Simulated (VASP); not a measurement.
Data:

```yaml
crystal:
  lattice:
    - [3.55966, 0.00000, 0.00000]
    - [-1.77983, 3.08276, 0.00000]
    - [0.00000, 0.00000, 26.49037]
  atoms:
    - { symbol: O, position: [0.33333, 0.66667, 0.30717] }
    - { symbol: O, position: [0.00000, 0.00000, 0.41691] }
    - { symbol: O, position: [0.66667, 0.33333, 0.36422] }
    - { symbol: O, position: [0.66667, 0.33333, 0.52795] }
    - { symbol: O, position: [0.33333, 0.66667, 0.47205] }
    - { symbol: O, position: [0.33333, 0.66667, 0.63578] }
    - { symbol: O, position: [0.00000, 0.00000, 0.58309] }
    - { symbol: O, position: [0.66667, 0.33333, 0.69283] }
    - { symbol: Hf, position: [0.00000, 0.00000, 0.33678] }
    - { symbol: Hf, position: [0.66667, 0.33333, 0.44465] }
    - { symbol: Hf, position: [0.33333, 0.66667, 0.55535] }
    - { symbol: Hf, position: [0.00000, 0.00000, 0.66322] }
```

The numbers are results of r2SCAN meta-GGA, VASP's PBE PAW potentials (set 64) (plane waves; VASP 6.6.1), not measurements. Settings: PREC = Normal, 450 eV cut-off, 7×7×1 Γ-centred mesh, Gaussian smearing of 0.050 eV, potentials O Hf_pv.

Problem. Estimate the energy per atom (σ→0).

Solution. 
The energy per atom (σ→0) is -22.731 eV/atom.

The absolute energy has meaning only against runs of the same code, potentials and settings.

The cell is a thin slab with vacuum, built from HfO2 (fluorite, the high-temperature cubic form, which is unstable at 0 K; the monoclinic form is the stable one): (111) face.
